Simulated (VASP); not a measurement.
Relaxed, unreconstructed slabs of YN (rock salt). Level of theory: PBEsol GGA, VASP's PBE PAW potentials (set 64) (plane waves; VASP 6.6.1).

Slab and bulk use different k-meshes, so the surface energy is good to a few per cent at best.

Task: Order the faces (100) [8 atoms], (110) [12 atoms] by surface energy, lowest first.

Result: (100) [8 atoms] (1.13 J/m²), (110) [12 atoms] (2.30 J/m²)

Runs of the series that failed, ran out of time, didn't relax or are held back are left out, and each face is given by its thickest slab.

The cell is a thin slab with vacuum, built from YN (rock salt).
